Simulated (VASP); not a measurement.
VASP runs on AgI (space group P6_3mc) share one base input (PBE GGA, plane waves, VASP's PBE PAW potentials (set 64)) and change the settings named in each case.

### KPOINTS
```
Automatic mesh
0
Gamma
4 4 1
```

### INCAR
```
# general
SYSTEM  = AgI
PREC    = Accurate
ENCUT   = 300
LREAL   = F
LASPH   = T

# electronic loop
EDIFF   = 1E-6
NELM    = 100
ALGO    = Normal
LMAXMIX = 4

# smearing
ISMEAR  = 0
SIGMA   = 0.01

# functional
GGA     = PE

# ions
ISIF    = 2

# output
LWAVE   = F
LCHARG  = F
```

**POSCAR**
```
AgI
4.4269690
  1.0000000000   0.0000000000   0.0000000000
 -0.5000001129   0.8660254906   0.0000000000
  0.0000000000   0.0000000000   3.3869114512
Ag I
4 4
Direct
  0.0000000000   0.0000000000   0.3234700000
  0.0000000000   0.0000000000   0.8234700000
  0.6666670000   0.3333330000   0.4264700000
  0.3333330000   0.6666670000   0.9264700000
  0.0000000000   0.0000000000   0.0116400000
  0.0000000000   0.0000000000   0.5116400000
  0.6666670000   0.3333330000   0.2384200000
  0.3333330000   0.6666670000   0.7384200000
```

POTCAR, in this order: Ag I (PBE.64 set). Program: vasp_std.

| change | E (eV/atom) | P (GPa) |
|---|---|---|
| base run | -2.3533 | 2.85 |
| GGA = PS | -2.7311 | -0.03 |
| GGA_COMPAT = .FALSE., LNONCOLLINEAR = .TRUE., LSORBIT = .TRUE., MAGMOM = 0.0 0.0 0.0 0.0 0.0 0.0 0.0 0.0 0.0 0.0 0.0 0.0 0.0 0.0 0.0 0.0 0.0 0.0 0.0 0.0 0.0 0.0 0.0 0.0, program vasp_ncl | ___ | ___ |
| KPOINTS 1×1×1 Γ-centred mesh | ___ | ___ |

Problem. Complete the blanks.

Solution. 
- GGA_COMPAT = .FALSE., LNONCOLLINEAR = .TRUE., LSORBIT = .TRUE., MAGMOM = 0.0 0.0 0.0 0.0 0.0 0.0 0.0 0.0 0.0 0.0 0.0 0.0 0.0 0.0 0.0 0.0 0.0 0.0 0.0 0.0 0.0 0.0 0.0 0.0, program vasp_ncl, E (eV/atom): -2.4324
- GGA_COMPAT = .FALSE., LNONCOLLINEAR = .TRUE., LSORBIT = .TRUE., MAGMOM = 0.0 0.0 0.0 0.0 0.0 0.0 0.0 0.0 0.0 0.0 0.0 0.0 0.0 0.0 0.0 0.0 0.0 0.0 0.0 0.0 0.0 0.0 0.0 0.0, program vasp_ncl, P (GPa): 2.88
- KPOINTS 1×1×1 Γ-centred mesh, E (eV/atom): -0.3641
- KPOINTS 1×1×1 Γ-centred mesh, P (GPa): 20.10

Energies of different potentials or functionals have different zeros.

The structure comes from a computed database's AgI entry; how it stands against other phases isn't given here. The cell was not relaxed at this level.
